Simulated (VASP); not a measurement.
**A VASP study of CoPdO2 (PBEsol + U): structure first, properties next**

Wanted: the relaxed cell of CoPdO2 and its properties. The steps: magnetic order: ferromagnetic, magnetic order: antiferromagnetic, q = (0, 0, 1/2), magnetic order: antiferromagnetic, q = (1/2, 1/2, 1/2), magnetic order: antiferromagnetic, q = (1/2, 1/2, 0), the orders side by side, full relaxation (PBEsol + U), second relaxation, single point with fields (PBEsol + U), bands along the symmetry lines (PBEsol + U), density of states (PBEsol + U), bands along the symmetry lines (PBEsol + U + SOC), volume scan with PBEsol + U, fit for PBEsol + U and independent-particle dielectric function (PBEsol + U). The start is a computed cell from the Materials Project.

Method: PBEsol, DFT+U (Co d 3 eV), spin-polarised from a ferromagnetic start (one magnetic atom a cell); plane waves and PAW (Co, Pd, O), in the first sound run; inputs show where later runs differ, in VASP 6.6.1.

## (1) The starting structure

Symmetry: R-3m, No. 166, trigonal system. Conventional cell: a = 2.863 Å, b = 2.863 Å, c = 17.873 Å, α = 90.00°, β = 90.00°, γ = 120.00°. Nearest to Co lie 6 O at 1.92 Å. Pd has 2 O at 2.01 Å nearest. Nearest to O lie 3 Co at 1.92 Å and 1 Pd at 2.01 Å. Farther neighbours and most contacts between anions are not listed.

Structure file:

```xyz
4
Lattice="1.4317 2.4798 0.0000 -1.4317 2.4798 0.0000 0.0000 -1.6532 5.9578" Properties=species:S:1:pos:R:3 pbc="T T T"
Co    0.0000    1.6532    2.9789
Pd    0.0000    0.0000    0.0000
O     0.0000    3.3063    3.9475
O     0.0000    0.0000    2.0103
```

## (2) Magnetic order: ferromagnetic

The properties of a magnet depend on its order, so a few collinear patterns are compared first on the cell as listed, beginning with all moments parallel. PBEsol restores the gradient expansion of exchange and is tuned for the cells of solids. A Hubbard U penalises fractional filling of the localised shell, which semilocal functionals favour.

INCAR reads:

```
SYSTEM = CoPdO2
PREC = Accurate
ENCUT = 520
EDIFF = 1E-06
NELM = 100
ISMEAR = 0
SIGMA = 0.05
LREAL = .FALSE.
ALGO = Normal
GGA = PS
NBANDS = 25
ISPIN = 2
MAGMOM = 2 0 0 0
LDAU = .TRUE.
LDAUTYPE = 2
LDAUL = 2 -1 -1
LDAUU = 3 0 0
LDAUJ = 0 0 0
LDAUPRINT = 1
LASPH = .TRUE.
LMAXMIX = 4
LORBIT = 11
LWAVE = .FALSE.
LCHARG = .FALSE.
KPAR = 8
ISIF = 2
```

POSCAR reads:

```
CoPdO2
1.0
    1.4316899074      2.4797596602      0.0000000000
   -1.4316899074      2.4797596602      0.0000000000
    0.0000000000     -1.6531731068      5.9577715763
Co Pd O
1 1 2
Direct
    0.5000000000      0.5000000000      0.5000000000
    0.0000000000      0.0000000000      0.0000000000
    0.8875240000      0.8875240000      0.6625720000
    0.1124760000      0.1124760000      0.3374280000
```

KPOINTS reads:

```
Automatic mesh
0
Gamma
9 9 9
0 0 0
```

The projector-augmented-wave data sets are Co, Pd and O (PBE family, release 64).

Started as:

```
mpirun -np 8 vasp_std
```

Output:

```text
[banner, memory and clock lines left out]
running    8 mpi-ranks, on    1 nodes
 distrk:  each k-point on    1 cores,    8 groups
 distr:  one band on    1 cores,    1 groups

 POSCAR found type information on POSCAR CoPdO
 POSCAR found :  3 types and       4 ions
|                                                                             |
|           W    W    AA    RRRRR   N    N  II  N    N   GGGG   !!!           |
|           W    W   A  A   R    R  NN   N  II  NN   N  G    G  !!!           |
|           W    W  A    A  R    R  N N  N  II  N N  N  G       !!!           |
|           W WW W  AAAAAA  RRRRR   N  N N  II  N  N N  G  GGG   !            |
|           WW  WW  A    A  R   R   N   NN  II  N   NN  G    G                |
|           W    W  A    A  R    R  N    N  II  N    N   GGGG   !!!           |
|                                                                             |
|     For optimal performance we recommend to set                             |
|       NCORE = 2 up to number-of-cores-per-socket                            |
|     NCORE specifies how many cores store one orbital (NPAR=cpu/NCORE).      |
|     This setting can greatly improve the performance of VASP for DFT.       |
|     The default, NCORE=1 might be grossly inefficient on modern             |
|     multi-core architectures or massively parallel machines. Do your        |
|     Unfortunately you need to use the default for GW and RPA                |
|     calculations (for HF NCORE is supported but not extensively tested      |
|     yet).                                                                   |
|                                                                             |

|                                                                             |
|               ----> ADVICE to this user running VASP <----                  |
|                                                                             |
|     You enforced a specific xc type in the INCAR file but a different       |
|     [... a line on the potential file left out ...]
|     I HOPE YOU KNOW WHAT YOU ARE DOING!                                     |
|                                                                             |

 LDA part: xc-table for (Slater+PW92), standard interpolation
 POSCAR, INCAR and KPOINTS ok, starting setup
 FFT: planning ... GRIDC
 FFT: planning ... GRID_SOFT
 FFT: planning ... GRID
 WAVECAR not read
 entering main loop
       N       E                     dE             d eps       ncg     rms          rms(c)
DAV:   1     0.244553632838E+03    0.24455E+03   -0.14708E+04  8516   0.136E+03
DAV:   2    -0.106473820359E+02   -0.25520E+03   -0.22876E+03  9025   0.332E+02
DAV:   3    -0.295285987238E+02   -0.18881E+02   -0.18323E+02 10156   0.102E+02
DAV:   4    -0.298137934604E+02   -0.28519E+00   -0.28472E+00 10042   0.126E+01
DAV:   5    -0.298200469604E+02   -0.62535E-02   -0.62529E-02 10762   0.186E+00    0.322E+01
DAV:   6    -0.437106922930E+02   -0.13891E+02   -0.16594E+02 10374   0.151E+02    0.704E+01
DAV:   7    -0.269407483120E+02    0.16770E+02   -0.28683E+01 11541   0.804E+01    0.222E+01
DAV:   8    -0.260251368063E+02    0.91561E+00   -0.12154E+01 11656   0.626E+01    0.170E+01
DAV:   9    -0.251200335676E+02    0.90510E+00   -0.97286E+00 12300   0.267E+01    0.114E+01
DAV:  10    -0.251332615061E+02   -0.13228E-01   -0.83707E-01 11863   0.106E+01    0.691E+00
DAV:  11    -0.251456137928E+02   -0.12352E-01   -0.21662E-01 11599   0.444E+00    0.512E+00
DAV:  12    -0.254347322332E+02   -0.28912E+00   -0.72015E-01 10650   0.966E+00    0.461E+00
DAV:  13    -0.254758272355E+02   -0.41095E-01   -0.33841E-02  9699   0.150E+00    0.441E+00
DAV:  14    -0.256474473095E+02   -0.17162E+00   -0.44135E-02 11182   0.428E+00    0.274E+00
DAV:  15    -0.257235799305E+02   -0.76133E-01   -0.29614E-02 12564   0.273E+00    0.192E+00
DAV:  16    -0.257649801112E+02   -0.41400E-01   -0.43778E-02 12192   0.485E+00    0.739E-01
DAV:  17    -0.257688862450E+02   -0.39061E-02   -0.11331E-02 11248   0.196E+00    0.466E-01
DAV:  18    -0.257681044027E+02    0.78184E-03   -0.25395E-03 12101   0.105E+00    0.423E-01
DAV:  19    -0.257684350064E+02   -0.33060E-03   -0.57345E-04 12530   0.477E-01    0.319E-01
DAV:  20    -0.257684119188E+02    0.23088E-04   -0.40629E-04 12915   0.428E-01    0.156E-01
DAV:  21    -0.257682845398E+02    0.12738E-03   -0.24256E-04 12767   0.271E-01    0.839E-02
DAV:  22    -0.257682843548E+02    0.18501E-06   -0.10755E-04 12458   0.158E-01    0.391E-02
DAV:  23    -0.257682897174E+02   -0.53626E-05   -0.26838E-05 12796   0.775E-02    0.265E-02
DAV:  24    -0.257682950809E+02   -0.53634E-05   -0.42165E-06  9614   0.382E-02    0.168E-02
DAV:  25    -0.257682978419E+02   -0.27611E-05   -0.22725E-06  6425   0.301E-02    0.845E-03
DAV:  26    -0.257682991178E+02   -0.12759E-05   -0.14357E-06  6087   0.203E-02    0.603E-03
DAV:  27    -0.257682993588E+02   -0.24104E-06   -0.77926E-07  5077   0.981E-03
   1 F= -.25768299E+02 E0= -.25766971E+02  d E =-.265631E-02  mag=     0.0034
```

Elapsed: 31 s, on 8 MPI ranks of AMD EPYC 9R45, shared host; peak memory 2.4 GiB.

Lines that name or quote the potential files are left out of all logs, and their timing lines are given in words.

Parts of OUTCAR (step 2):

```text
ion  position               nearest neighbor table
   1  0.500  0.500  0.500-   3 1.92   4 1.92   4 1.92   4 1.92   3 1.92   3 1.92
   2  0.000  0.000  0.000-   3 2.01   4 2.01
   3  0.888  0.888  0.663-   1 1.92   1 1.92   1 1.92   2 2.01
   4  0.112  0.112  0.337-   1 1.92   1 1.92   1 1.92   2 2.01

  LATTYP: Found a trigonal (rhomboedric) cell.
 ALAT       =     6.1828814865
 COS(alpha) =     0.8927626487

 Subroutine GETGRP returns: Found 12 space group operations
 (whereof 12 operations were pure point group operations)

The static configuration has the point symmetry D_3d.

 Found     85 irreducible k-points:

   k-points           NKPTS =     85   k-points in BZ     NKDIM =     85   number of bands    NBANDS=     25

   dimension x,y,z NGX =    24 NGY =   24 NGZ =   48
   dimension x,y,z NGXF=    48 NGYF=   48 NGZF=   96

   ENCUT  =  520.0 eV  38.22 Ry    6.18 a.u.   5.32  5.32 11.50*2*pi/ulx,y,z

   NELECT =      31.0000    total number of electrons

 k-points in reciprocal lattice and weights: Automatic mesh
   0.00000000  0.00000000  0.00000000       0.001
   0.11111111  0.00000000 -0.00000000       0.008
   0.22222222 -0.00000000 -0.00000000       0.008
   0.33333333 -0.00000000 -0.00000000       0.008
   0.44444444 -0.00000000 -0.00000000       0.008
   0.11111111  0.11111111 -0.00000000       0.008
   0.22222222  0.11111111 -0.00000000       0.016
   0.33333333  0.11111111 -0.00000000       0.016
   0.44444444  0.11111111 -0.00000000       0.016
[...]
0.00000000  0.00000000  0.44444444       0.003
   0.11111111  0.00000000  0.44444444       0.008

atom =   1  type =  1  l = 2

 onsite density matrix

spin component  1

  0.7738 -0.0000  0.0000  0.2604 -0.0000
 -0.0000  0.5903 -0.0000 -0.0000  0.2604
  0.0000 -0.0000  0.9619 -0.0000 -0.0000
  0.2604 -0.0000 -0.0000  0.5903  0.0000
 -0.0000  0.2604 -0.0000  0.0000  0.7738

spin component  2

  0.7742 -0.0000  0.0000  0.2605 -0.0000
 -0.0000  0.5893 -0.0000 -0.0000  0.2605
  0.0000 -0.0000  0.9619 -0.0000 -0.0000
  0.2605 -0.0000 -0.0000  0.5893  0.0000
 -0.0000  0.2605 -0.0000  0.0000  0.7742

 occupancies and eigenvectors

  o =  0.4054  v =  0.0000  0.0000  0.0000  0.0000  0.0000  0.0000  0.8169 -0.0000  0.0000 -0.5768      0.0000  0.0000  0.0000  0.0000  0.0000  0.0000  0.0000  0.0000  0.0000  0.0000
  o =  0.4054  v =  0.0000  0.0000  0.0000  0.0000  0.0000  0.5768  0.0000 -0.0000 -0.8169  0.0000      0.0000  0.0000  0.0000  0.0000  0.0000  0.0000  0.0000  0.0000  0.0000  0.0000
  o =  0.4060  v =  0.0000 -0.8162  0.0000  0.0000  0.5778  0.0000  0.0000  0.0000  0.0000  0.0000      0.0000  0.0000  0.0000  0.0000  0.0000  0.0000  0.0000  0.0000  0.0000  0.0000
  o =  0.4060  v =  0.5778  0.0000 -0.0000 -0.8162  0.0000  0.0000  0.0000  0.0000  0.0000  0.0000      0.0000  0.0000  0.0000  0.0000  0.0000  0.0000  0.0000  0.0000  0.0000  0.0000
  o =  0.9581  v =  0.0000  0.0000  0.0000  0.0000  0.0000  0.0000 -0.5768 -0.0000  0.0000 -0.8169      0.0000  0.0000  0.0000  0.0000  0.0000  0.0000  0.0000  0.0000  0.0000  0.0000
  o =  0.9581  v =  0.0000  0.0000  0.0000  0.0000  0.0000 -0.8169  0.0000 -0.0000 -0.5768  0.0000      0.0000  0.0000  0.0000  0.0000  0.0000  0.0000  0.0000  0.0000  0.0000  0.0000
  o =  0.9582  v =  0.0000  0.5778  0.0000  0.0000  0.8162  0.0000  0.0000  0.0000  0.0000  0.0000      0.0000  0.0000  0.0000  0.0000  0.0000  0.0000  0.0000  0.0000  0.0000  0.0000
  o =  0.9582  v = -0.8162  0.0000 -0.0000 -0.5778  0.0000  0.0000  0.0000  0.0000  0.0000  0.0000      0.0000  0.0000  0.0000  0.0000  0.0000  0.0000  0.0000  0.0000  0.0000  0.0000
  o =  0.9619  v =  0.0000 -0.0000  1.0000  0.0000 -0.0000  0.0000  0.0000  0.0000  0.0000  0.0000      0.0000  0.0000  0.0000  0.0000  0.0000  0.0000  0.0000  0.0000  0.0000  0.0000
  o =  0.9619  v =  0.0000  0.0000  0.0000  0.0000  0.0000  0.0000 -0.0000  1.0000  0.0000 -0.0000      0.0000  0.0000  0.0000  0.0000  0.0000  0.0000  0.0000  0.0000  0.0000  0.0000

 average (electrostatic) potential at core
       1 -81.2457       2 -73.2876       3 -69.0005       4 -69.0005

 E-fermi :   7.3803

 spin component 1
 k-point     1 :       0.0000    0.0000    0.0000
  band No.  band energies     occupation
    ...
     12       4.8290      1.00000
     13       4.8290      1.00000
     14       5.3702      1.00000
     15       5.7336      1.00000
     16       5.7336      1.00000
     17       9.4803      0.00000
     18       9.4803      0.00000
     19      10.0464      0.00000
     20      13.5866      0.00000
     21      16.4543      0.00000
    ...

 k-point     2 :       0.1111    0.0000   -0.0000
  band No.  band energies     occupation
    ...
     12       5.0245      1.00000
     13       5.0954      1.00000
     14       5.4273      1.00000
     15       5.6249      1.00000
     16       5.8880      1.00000
     17       9.1813      0.00000
     18       9.3976      0.00000
     19      10.2528      0.00000
     20      14.1799      0.00000
     21      16.7975      0.00000
    ...

 k-point     3 :       0.2222   -0.0000   -0.0000
  band No.  band energies     occupation
    ...
     12       5.1320      1.00000
     13       5.4604      1.00000
     14       5.4919      1.00000
     15       5.6883      1.00000
     16       6.1395      1.00000
     17       8.7260      0.00000
     18       9.2360      0.00000
     19      10.5880      0.00000
     20      15.4884      0.00000
     21      17.6340      0.00000
    ...

 k-point     4 :       0.3333   -0.0000   -0.0000
  band No.  band energies     occupation
    ...
     12       5.1326      1.00000
     13       5.6801      1.00000
     14       6.1448      1.00000
     15       6.2103      1.00000
     16       6.2763      1.00000
     17       8.6173      0.00000
     18       9.1418      0.00000
     19      10.7305      0.00000
     20      16.8350      0.00000
     21      17.5025      0.00000
    ...

 k-point     5 :       0.4444   -0.0000   -0.0000
  band No.  band energies     occupation
    ...
     11       5.1138      1.00000
     12       5.2067      1.00000
     13       5.5779      1.00000
     14       5.9695      1.00000
     15       6.7385      1.00000
     16       7.6807      0.00000
     17       8.7289      0.00000
     18       9.1281      0.00000
     19      10.6644      0.00000
     20      15.6700      0.00000
    ...

 k-point     6 :       0.1111    0.1111   -0.0000
  band No.  band energies     occupation
    ...
     12       4.9282      1.00000
     13       5.2873      1.00000
     14       5.4387      1.00000
     15       5.7112      1.00000
     16       5.8466      1.00000
     17       9.1144      0.00000
     18       9.4260      0.00000
     19      10.3099      0.00000
     20      14.1383      0.00000
     21      16.8005      0.00000
    ...

  Total       -2.7574611     -2.7574611     -3.3289670      0.0000000     -0.0000000      0.0000000
  in kB     -104.4353620   -104.4353620   -126.0804287      0.0000000     -0.0000000      0.0000000
  external PRESSURE =    -111.6503842 kB  Pullay stress =       0.0000000 kB

  energy-cutoff  :      520.00
  volume of cell :       42.30
      direct lattice vectors                 reciprocal lattice vectors
     1.431689907  2.479759660  0.000000000     0.349237637  0.201632444  0.055949331
    -1.431689907  2.479759660  0.000000000    -0.349237637  0.201632444  0.055949331
     0.000000000 -1.653173107  5.957771576     0.000000000  0.000000000  0.167847993

 POSITION                                       TOTAL-FORCE (eV/Angst)
 -----------------------------------------------------------------------------------
      0.00000      1.65317      2.97889        -0.000000     -0.000000      0.000000
      0.00000      0.00000      0.00000         0.000000     -0.000000      0.000000
      0.00000      3.30635      3.94745         0.000000     -0.000000     -0.085596
      0.00000      0.00000      2.01032         0.000000      0.000000      0.085596
 -----------------------------------------------------------------------------------
    total drift:                               -0.000000      0.000000     -0.000000

  FREE ENERGIE OF THE ION-ELECTRON SYSTEM (eV)
  ---------------------------------------------------
  free  energy   TOTEN  =       -25.7682993588 eV

  energy  without entropy=      -25.7656430449  energy(sigma->0) =      -25.76697120

 total charge
# of ion       s       p       d       tot
------------------------------------------
    1        0.422   0.641   7.343   8.406
    2        0.458   0.452   8.418   9.329
    3        1.551   3.417   0.000   4.968
    4        1.551   3.417   0.000   4.968
--------------------------------------------------
tot          3.983   7.928  15.761  27.672

 magnetization (x)
# of ion       s       p       d       tot
------------------------------------------
    1        0.000   0.000   0.001   0.001
    2        0.000   0.000   0.002   0.003
    3        0.000  -0.000   0.000  -0.000
    4        0.000  -0.000   0.000  -0.000
--------------------------------------------------
tot          0.000  -0.000   0.004   0.004

[... 6 further parts left out ...]
```

The PAW data sets were made with PBE, which is usual practice but a small mismatch for other functionals. At this level the cell is under a tension of 11.2 GPa, so at these settings it is away from equilibrium.

Numbers from this step:

| Quantity | Value |
| --- | --- |
| SCF cycles | 27 |
| electrons | 31 |
| bands | 25 |
| irreducible k-points | 85 |
| symmetry operations | 12 |
| free energy (TOTEN) | -25.77 eV |
| energy at zero smearing | -25.77 eV |
| Fermi energy | 7.380 eV |
| pressure | -11.17 GPa |
| moment of the cell, from the last line of the log | 0 μB |
| metallic | yes |

Spin moment in the PAW sphere by atom:

| atom | spin moment in the PAW sphere (μB) |
| --- | --- |
| Co1 | 0.0010 |
| Pd2 | 0.0030 |
| O3 | 0.0000 |
| O4 | 0.0000 |

Force by atom:

| atom | x (eV/Å) | y (eV/Å) | z (eV/Å) | size |
| --- | --- | --- | --- | --- |
| Co1 | 0.0000 | 0.0000 | 0.0000 | 0.0000 |
| Pd2 | 0.0000 | 0.0000 | 0.0000 | 0.0000 |
| O3 | 0.0000 | 0.0000 | -0.0856 | 0.0856 |
| O4 | 0.0000 | 0.0000 | 0.0856 | 0.0856 |

The moments fall under 0.1 μB, and the mesh shows no gap.

(Part 1 of 13 ends here.)

[Lines on the potential files, build, host, timing and source positions are cut from VASP's logs without a mark.]

[Logs are printed without paths, hosts, clocks, repeated set-up lines and the standing remarks that a program may print on its own settings, such as how far it seeks lower states.]

[Hosts, paths, dates, database ids (printed as entryN), source tags and the programs' standing remarks are cut or masked in the printed files.]

[A measured line is paired with the nearest computed mode of its activity, which favours agreement.]

[In band tables of VASP the shares of atoms and orbitals are scaled to a sum of 1 inside the atoms' spheres.]
